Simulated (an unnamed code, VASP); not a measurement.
## RbGe4N2 in VASP and in the unnamed code

```
CELL_PARAMETERS angstrom
-3.29093 3.29093 2.90471
3.29093 -3.29093 2.90471
3.29093 3.29093 -2.90471
ATOMIC_POSITIONS crystal
Rb 0.00000 0.00000 0.00000
Ge 0.74285 0.50000 0.24285
Ge 0.50000 0.74285 0.24285
Ge 0.50000 0.25715 0.75715
Ge 0.25715 0.50000 0.75715
N 0.25000 0.75000 0.50000
N 0.75000 0.25000 0.50000
```

Change from the starting cell: species swapped into the BaNi2P4 type (I4/mmm, No. 139).

Alike in both runs: task relaxation of cell and atoms; functional PBE; k mesh 4 × 4 × 4; occupations gaussian, width 0.1 eV; no spin polarisation.

|  | VASP | unnamed code |
| --- | --- | --- |
| version | VASP 6.6.1 | unnamed code |
| potentials or method | VASP PAW PBE potentials, release 64 (Rb_sv, Ge_d, N) | scalar-relativistic, plane waves, PAW |
| plane-wave cutoff (eV) | 600 | 420 |
| valence electrons in the cell | 75 | 75 |

|  | VASP | unnamed code | unnamed code less VASP |
| --- | --- | --- | --- |
| gap on the k mesh at the Fermi level, each at its own relaxed structure (eV) | none | none | - |
| relaxed volume (Å³/atom) | 21.80 | 21.67 | -0.127 |
| relaxed cell length with the largest relative difference (Å) | 5.925 | 5.908 | -0.0177 |
| energy change over the relaxation (meV/atom) | -389 | -392 | -3.0 |

A gap of «none» marks a metal or a gap that the smearing closes.

Caveats: the k mesh is coarse (spacing up to 0.36 Å⁻¹), so the values aren't converged; the volume moved by over 15 % (VASP).

Time and hardware:

- unnamed code: 105 s of wall time on 1 thread of an Arm Neoverse N1, started by `dft run input.yaml --threads 1 --pin off --max-ram 2048MiB --backend cpu --events-out ev --progress --plain --runs-dir out`.

Each time is that of a single run on a shared host, so it is rough. The unnamed code's time covers its whole relaxation, of 10 steps. The unnamed code was a development build. These times show the scale of the cost.
